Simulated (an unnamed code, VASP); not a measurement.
# YP: VASP beside the unnamed code, part 2 of 2

One calculation is typed for both programs; each brings its own data sets. How far apart do they land? The cell is generated by rule, not measured, and may not be a known phase. The cell is taken from a series of runs on this material, whose earlier steps may have relaxed, scaled, displaced or heated it; both programs get it as it stands.

VASP 6.6.1 and the unnamed code.

So far: Starting point; the unnamed code: zone-centre phonons, PBEsol.

## Step 3: VASP: zone-centre phonons, PBEsol

Level of this step: PBEsol; plane waves and PAW (Y_sv, P); invented cell (VASP).

The same cell, functional and mesh now go to VASP, with its own data sets.

Lines of VASP's logs that name or quote its potential files are left out.

INCAR

```
SYSTEM = YP
PREC = Accurate
ENCUT = 500
EDIFF = 1E-08
NELM = 120
ISMEAR = 0
SIGMA = 0.01
LREAL = .FALSE.
ALGO = Normal
GGA = PS
NBANDS = 14
LASPH = .TRUE.
LORBIT = 11
LWAVE = .FALSE.
LCHARG = .FALSE.
ISIF = 2
IBRION = 8
GGA_COMPAT = .FALSE.
EFERMI = MIDGAP
KPAR = 2
```

POSCAR

```
YP
1.0
    0.0000000000      3.1113865212      3.1113865212
    3.1113865212      0.0000000000      3.1113865212
    3.1113865212      3.1113865212      0.0000000000
Y P
1 1
Direct
    0.0000000000      0.0000000000      0.0000000000
    0.2500000000      0.2500000000      0.2500000000
```

KPOINTS

```
Automatic mesh
0
Gamma
8 8 8
0 0 0
```

Potentials, in the order of the species: Y_sv and P (PBE family, release 64).

Command:

```bash
$ mpirun -np 2 vasp_std
```

Numbers of over 12 decimals in the logs are rounded to 6 here.

The program printed:

```text
[banner, memory and clock lines left out]
running    2 mpi-ranks, on    1 nodes
 distrk:  each k-point on    1 cores,    2 groups
 distr:  one band on    1 cores,    1 groups

 POSCAR found type information on POSCAR Y P
 POSCAR found :  2 types and       2 ions
|                                                                             |
|               ----> ADVICE to this user running VASP <----                  |
|                                                                             |
|     You enforced a specific xc type in the INCAR file but a different       |
|     [... a line on the potential file left out ...]
|     I HOPE YOU KNOW WHAT YOU ARE DOING!                                     |
|                                                                             |

 LDA part: xc-table for (Slater+PW92), standard interpolation
 POSCAR, INCAR and KPOINTS ok, starting setup
 FFT: planning ... GRIDC
 FFT: planning ... GRID_SOFT
 FFT: planning ... GRID
 WAVECAR not read
 entering main loop
       N       E                     dE             d eps       ncg     rms          rms(c)
DAV:   1     0.467113266582E+02    0.46711E+02   -0.73133E+03   812   0.100E+03
DAV:   2    -0.127392230723E+02   -0.59451E+02   -0.54498E+02  1038   0.189E+02
DAV:   3    -0.161446617914E+02   -0.34054E+01   -0.33729E+01  1262   0.342E+01
DAV:   4    -0.162806851304E+02   -0.13602E+00   -0.13596E+00  1066   0.710E+00
DAV:   5    -0.162830175446E+02   -0.23324E-02   -0.23321E-02  1244   0.843E-01    0.268E+01
DAV:   6    -0.147148044231E+02    0.15682E+01   -0.31333E+00   950   0.879E+00    0.202E+01
DAV:   7    -0.146699966086E+02    0.44808E-01   -0.78540E-01  1226   0.472E+00    0.811E+00
DAV:   8    -0.146621833013E+02    0.78133E-02   -0.14762E-01   968   0.226E+00    0.316E-01
DAV:   9    -0.146591093877E+02    0.30739E-02   -0.14836E-02   926   0.723E-01    0.181E-01
DAV:  10    -0.146590532381E+02    0.56150E-04   -0.69791E-04  1050   0.224E-01    0.164E-01
DAV:  11    -0.146590757814E+02   -0.22543E-04   -0.18705E-04  1280   0.937E-02    0.590E-02
DAV:  12    -0.146590774953E+02   -0.17138E-05   -0.87131E-06  1064   0.270E-02    0.145E-02
DAV:  13    -0.146590792088E+02   -0.17136E-05   -0.27468E-06   992   0.121E-02    0.445E-03
DAV:  14    -0.146590793848E+02   -0.17602E-06   -0.34330E-07  1334   0.336E-03    0.268E-03
DAV:  15    -0.146590793155E+02    0.69329E-07   -0.78694E-08  1284   0.184E-03    0.121E-03
DAV:  16    -0.146590793128E+02    0.26826E-08   -0.41832E-09   562   0.515E-04
   1 F= -.14659079E+02 E0= -.14659079E+02  d E =0.000000E+00
 Linear response reoptimize wavefunctions to high precision
DAV:   1    -0.146590793215E+02   -0.86818E-08   -0.85222E-10   858   0.220E-04
DAV:   2    -0.146590793215E+02   -0.40245E-10   -0.20722E-10   472   0.929E-05
 Linear response DOF=           2
 Linear response progress:
  Degree of freedom:   1/  2
       N       E                     dE             d eps       ncg     rms          rms(c)
RMM:   1    -0.296042477964E+00   -0.29604E+00    0.44604E+00  2951   0.134E+01
RMM:   2    -0.279162570220E+00    0.16880E-01   -0.20374E-01  4429   0.250E+00    0.403E-01
RMM:   3    -0.281098501728E+00   -0.19359E-02   -0.15039E-02  5096   0.703E-01    0.254E-01
RMM:   4    -0.281481734318E+00   -0.38323E-03   -0.16908E-03  6237   0.239E-01    0.594E-02
RMM:   5    -0.281564273436E+00   -0.82539E-04   -0.51094E-04  6666   0.108E-01    0.197E-02
RMM:   6    -0.281525793138E+00    0.38480E-04   -0.64811E-05  6713   0.458E-02    0.870E-03
RMM:   7    -0.281471303156E+00    0.54490E-04   -0.26725E-05  6822   0.219E-02    0.324E-03
RMM:   8    -0.281448049652E+00    0.23254E-04   -0.76703E-06  6809   0.973E-03    0.149E-03
RMM:   9    -0.281434924108E+00    0.13126E-04   -0.81466E-06  6815   0.591E-03    0.554E-04
RMM:  10    -0.281433302577E+00    0.16215E-05   -0.10783E-05  6886   0.309E-03    0.283E-04
RMM:  11    -0.281432084810E+00    0.12178E-05   -0.11824E-05  6883   0.207E-03    0.101E-04
RMM:  12    -0.281432349239E+00   -0.26443E-06   -0.90421E-06  6990   0.125E-03    0.152E-04
RMM:  13    -0.281431648686E+00    0.70055E-06   -0.60609E-06  6665   0.913E-04    0.376E-04
RMM:  14    -0.281433022507E+00   -0.13738E-05   -0.46449E-06  6268   0.651E-04    0.140E-04
[...]
RMM:  19    -0.281434295151E+00   -0.14804E-07   -0.66493E-07  6745   0.128E-04    0.639E-06
RMM:  20    -0.281434293505E+00    0.16455E-08   -0.52493E-07  5939   0.960E-05    0.565E-06
RMM:  21    -0.281434238182E+00    0.55323E-07   -0.36338E-07  5992   0.760E-05    0.177E-05
RMM:  22    -0.281434229291E+00    0.88912E-08   -0.28507E-07  5944   0.577E-05    0.232E-05
RMM:  23    -0.281434222023E+00    0.72682E-08   -0.19872E-07  5050   0.447E-05    0.281E-05
RMM:  24    -0.281434234026E+00   -0.12003E-07   -0.15148E-07  4189   0.350E-05    0.294E-05
RMM:  25    -0.281434234732E+00   -0.70604E-09   -0.10868E-07  4015   0.278E-05    0.316E-05
RMM:  26    -0.281434234525E+00    0.20714E-09   -0.83529E-08  4087   0.223E-05    0.330E-05
 first order change of Fermi-energy  -0.17438E+00
 force on displaced ion       1 direction 1 :  -6.716   0.000   0.000
 Linear response progress:
  Degree of freedom:   2/  2
       N       E                     dE             d eps       ncg     rms          rms(c)
RMM:   1    -0.614328215479E-01   -0.61433E-01   -0.73428E-02  6575   0.129E+00
RMM:   2    -0.519982083749E-01    0.94346E-02   -0.49941E-03  5410   0.357E-01    0.466E-01
RMM:   3    -0.523461842392E-01   -0.34798E-03   -0.83865E-04  5187   0.141E-01    0.253E-01
RMM:   4    -0.529063540166E-01   -0.56017E-03   -0.38813E-04  5107   0.944E-02    0.380E-02
RMM:   5    -0.528342736643E-01    0.72080E-04   -0.67685E-05  5701   0.323E-02    0.898E-03
RMM:   6    -0.528498634655E-01   -0.15590E-04   -0.10733E-05  6198   0.112E-02    0.588E-03
RMM:   7    -0.528548254604E-01   -0.49620E-05   -0.17439E-06  6089   0.514E-03    0.226E-03
RMM:   8    -0.528573914032E-01   -0.25659E-05   -0.82292E-07  6342   0.202E-03    0.538E-04
RMM:   9    -0.528586368783E-01   -0.12455E-05    0.45794E-06  6319   0.915E-04    0.167E-04
RMM:  10    -0.528587438063E-01   -0.10693E-06   -0.46375E-07  6615   0.396E-04    0.400E-05
RMM:  11    -0.528586464667E-01    0.97340E-07    0.15132E-06  6521   0.162E-04    0.182E-05
RMM:  12    -0.528586024755E-01    0.43991E-07   -0.28709E-07  6548   0.788E-05    0.161E-05
RMM:  13    -0.528586098859E-01   -0.74104E-08    0.34902E-08  6462   0.347E-05    0.559E-06
 first order change of Fermi-energy   0.17447E+00
 force on displaced ion       2 direction 1 :  -6.718  -0.000  -0.000
 Linear response finished
```

OUTCAR, selected parts (step 3):

```text
ion  position               nearest neighbor table
   1  0.000  0.000  0.000-   2 2.69   2 2.69   2 2.69   2 2.69
   2  0.250  0.250  0.250-   1 2.69   1 2.69   1 2.69   1 2.69

  LATTYP: Found a face centered cubic cell.
 ALAT       =     6.2227730424

 Subroutine GETGRP returns: Found 24 space group operations
 (whereof 24 operations were pure point group operations)

The static configuration has the point symmetry T_d .

 Found     29 irreducible k-points:

   k-points           NKPTS =     29   k-points in BZ     NKDIM =     29   number of bands    NBANDS=     14

   dimension x,y,z NGX =    32 NGY =   32 NGZ =   32
   dimension x,y,z NGXF=    64 NGYF=   64 NGZF=   64

   ENCUT  =  500.0 eV  36.75 Ry    6.06 a.u.   8.02  8.02  8.02*2*pi/ulx,y,z

   NELECT =      16.0000    total number of electrons

 k-points in reciprocal lattice and weights: Automatic mesh
   0.00000000  0.00000000  0.00000000       0.002
   0.12500000  0.00000000  0.00000000       0.016
   0.25000000  0.00000000  0.00000000       0.016
   0.37500000  0.00000000  0.00000000       0.016
   0.50000000  0.00000000  0.00000000       0.008
   0.12500000  0.12500000  0.00000000       0.012
   0.25000000  0.12500000  0.00000000       0.047
   0.37500000  0.12500000  0.00000000       0.047
   0.50000000  0.12500000  0.00000000       0.047
[...]
-0.37500000  0.50000000  0.12500000       0.023
  -0.25000000  0.50000000  0.25000000       0.012

 average (electrostatic) potential at core
       1 -37.7954       2 -84.4449

  Total        0.0080107      0.0080107      0.0080107      0.0000000     -0.0000000     -0.0000000
  in kB        0.2130526      0.2130526      0.2130526      0.0000000     -0.0000000     -0.0000000
  external PRESSURE =       0.2130526 kB  Pullay stress =       0.0000000 kB

  energy-cutoff  :      500.00
  volume of cell :       60.24
      direct lattice vectors                 reciprocal lattice vectors
     0.000000000  3.111386521  3.111386521    -0.160700060  0.160700060  0.160700060
     3.111386521  0.000000000  3.111386521     0.160700060 -0.160700060  0.160700060
     3.111386521  3.111386521  0.000000000     0.160700060  0.160700060 -0.160700060

 POSITION                                       TOTAL-FORCE (eV/Angst)
 -----------------------------------------------------------------------------------
      0.00000      0.00000      0.00000        -0.000000     -0.000000     -0.000000
      1.55569      1.55569      1.55569         0.000000      0.000000      0.000000
 -----------------------------------------------------------------------------------
    total drift:                                0.000000      0.000000      0.000000

 Eigenvectors and eigenvalues of the dynamical matrix
 ----------------------------------------------------

   1 f  =    8.454079 THz    53.118546 2PiTHz  281.997728 cm-1    34.963246 meV
             X         Y         Z           dx          dy          dz
      0.000000  0.000000  0.000000     0.000000    0.508262    0.000000
      1.555693  1.555693  1.555693     0.000000   -0.861203    0.000000

   2 f  =    8.454079 THz    53.118546 2PiTHz  281.997728 cm-1    34.963246 meV
             X         Y         Z           dx          dy          dz
      0.000000  0.000000  0.000000    -0.508262    0.000000    0.000000
      1.555693  1.555693  1.555693     0.861203    0.000000    0.000000

   3 f  =    8.454079 THz    53.118546 2PiTHz  281.997728 cm-1    34.963246 meV
             X         Y         Z           dx          dy          dz
      0.000000  0.000000  0.000000     0.000000    0.000000   -0.508262
      1.555693  1.555693  1.555693     0.000000    0.000000    0.861203

   4 f/i=    0.000436 THz     0.002742 2PiTHz    0.014557 cm-1     0.001805 meV
             X         Y         Z           dx          dy          dz
      0.000000  0.000000  0.000000     0.861203    0.000000    0.000000
      1.555693  1.555693  1.555693     0.508262    0.000000    0.000000

   5 f/i=    0.000436 THz     0.002742 2PiTHz    0.014557 cm-1     0.001805 meV
             X         Y         Z           dx          dy          dz
      0.000000  0.000000  0.000000     0.000000   -0.861203    0.000000
      1.555693  1.555693  1.555693     0.000000   -0.508262    0.000000

   6 f/i=    0.000436 THz     0.002742 2PiTHz    0.014557 cm-1     0.001805 meV
             X         Y         Z           dx          dy          dz
      0.000000  0.000000  0.000000     0.000000    0.000000    0.861203
      1.555693  1.555693  1.555693     0.000000    0.000000    0.508262

 ELASTIC MODULI CONTR FROM IONIC RELAXATION (kBar)
 Direction    XX          YY          ZZ          XY          YZ          ZX
 --------------------------------------------------------------------------------
 XX          -0.0000      0.0000      0.0000     -0.0000      0.0000      0.0000
 YY           0.0000     -0.0000     -0.0000     -0.0000     -0.0000      0.0000
 ZZ           0.0000     -0.0000     -0.0000      0.0000     -0.0000      0.0000
 XY          -0.0000     -0.0000      0.0000   -319.7905      0.0000     -0.0000
 YZ           0.0000     -0.0000     -0.0000      0.0000   -319.7905     -0.0000
 ZX           0.0000      0.0000      0.0000     -0.0000     -0.0000   -319.7905
 --------------------------------------------------------------------------------
```

Energies printed during the response cycles are not total energies of the cell.

## Step 4: Side by side

Known differences besides the potentials themselves: fixed occupations in the unnamed code, narrow Gaussian smearing in VASP; VASP's run holds the zone centre alone; the cutoff is 979.61 eV in the unnamed code and 500 eV in VASP. Total energies have different zeros and are not compared.

The two programs side by side:

```csv
quantity,unnamed code,VASP,difference
optical mode 1 to 3 (cm⁻¹),281.7,282.0,-0.11 %
```

Modes are paired by rising frequency, not by their patterns, so a pair may set unlike modes beside each other; they are those without the splitting of longitudinal modes.

## Step 5: Outcome

```
r.m.s. difference of the optical zone-centre modes, each program's sorted by frequency (zone-centre phonons, PBEsol) : 0.30 cm⁻¹
```

**Reading.** The r.m.s. difference of the optical zone-centre modes, each program's sorted by frequency is 0.30 cm⁻¹ (zone-centre phonons, PBEsol). How closely two codes agree says nothing of how well the functional describes the real material.

[Lines on the potential files, build, host, timing and source positions are cut from VASP's logs without a mark.]

[Logs are printed without paths, hosts, clocks, repeated set-up lines and the standing remarks that a program may print on its own settings, such as how far it seeks lower states.]

[Hosts, paths, dates, database ids (printed as entryN), source tags and the programs' standing remarks are cut or masked in the printed files.]

[VASP runs that did not converge can be left out without a line of their own.]
